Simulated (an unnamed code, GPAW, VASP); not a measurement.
# Code comparison for Zr2Al (I4/mcm, 6 atoms in the cell)

Self-consistent single point.

```
Zr2Al
1.0
   -3.40325     3.40325     2.67265
    3.40325    -3.40325     2.67265
    3.40325     3.40325    -2.67265
Zr Al
4 2
Direct
  0.34860   0.15140   0.50000
  0.65140   0.84860   0.50000
  0.15140   0.65140   0.80280
  0.84860   0.34860   0.19720
  0.25000   0.25000   0.00000
  0.75000   0.75000   0.00000
```

Shared settings, as the unnamed code writes them: kpoints.mp_grid.grid = 3 3 3; scf.occupations.method = gaussian; scf.occupations.width = 0.1 eV. Potentials and cutoffs stand in the table.

```csv
code,model,pressure (GPa),largest force (eV/Å),cutoff
VASP,"PBEsol, VASP's PBE PAW potentials (set 64)",-1.58,0.120,300 eV
unnamed code,"PBEsol, PAW files made with PBE",-1.27,0.115,default
GPAW,"PBEsol, GPAW PAW datasets PBEsol (made by gpaw-setup)",-1.55,0.111,550 eV
```

The spread over the programs that give each value: pressure within 0.31 GPa; largest force within 0.009 eV/Å.

The unnamed code's pressure is given at a fixed set of plane waves, as the other plane-wave codes print theirs.

On the base mesh (5 5 5) the same programs gave: GPAW pressure -1.51 GPa; the unnamed code pressure -1.25 GPa; VASP pressure -1.57 GPa. The largest force in the table comes almost wholly from the coarse 3 3 3 mesh: on 5 5 5 it falls to 0.003 eV/Å in GPAW, and the unnamed code's nearly vanishes too. The programs thus agree on a mesh error, not on a real force.

VASP's run is marked for a possible Pulay error in its stress at this cutoff; no cutoff test was made.

The starting cell comes from a database of computed structures (which also holds hypothetical and non-ambient phases and stackings), without a prior relaxation at this level. Its lattice was rescaled by a random factor within 2.5 % of one.

Left out of this page: Quantum ESPRESSO, ABINIT, Elk, FLEUR and SIESTA (not drawn, or without a comparable value); CP2K (on another mesh).

Keys are those of the unnamed code.
